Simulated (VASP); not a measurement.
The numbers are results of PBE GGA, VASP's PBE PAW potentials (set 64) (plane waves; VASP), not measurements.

Input for VASP

### INCAR
```
# general
SYSTEM  = W
PREC    = Accurate
ENCUT   = 480
LREAL   = .FALSE.   # projection in real space or not
LASPH   = .TRUE.

# electronic loop
EDIFF   = 1E-7   # SCF stop (eV)
NELM    = 100
ALGO    = Normal   # blocked Davidson
LMAXMIX = 6   # l cut-off of mixed one-centre charges

# smearing
ISMEAR  = 1   # Methfessel-Paxton
SIGMA   = 0.1

# functional
GGA     = PE

# ions
ISIF    = 2   # forces and stress, cell fixed

# output
LWAVE   = .FALSE.
LCHARG  = .FALSE.
```

**KPOINTS**
```
Automatic mesh
0
Gamma
14 14 14
0 0 0
```

POSCAR:
```
W
2.732590
 -0.5831672999   0.5744197904   0.5744197904
  0.5831672999  -0.5919148094   0.5919148094
  0.5831672999   0.5919148094  -0.5919148094
W
1
Cartesian
  0.0000000000   0.0000000000   0.0000000000
```

POTCAR, in this order: W_sv (PBE.64 set). Program: vasp_std.

What will the output report for the number of irreducible k-points (NKPTS), number of bands (NBANDS), largest plane-wave count, number of space-group operations, FFT grid (NGX, NGY, NGZ)?

- number of irreducible k-points (NKPTS): 428
- number of bands (NBANDS): 11
- largest plane-wave count: 400
- number of space-group operations: 8
- FFT grid (NGX, NGY, NGZ): 20 × 20 × 20

The compound is W in the bcc structure. This cell was strained or had an atom moved on purpose.
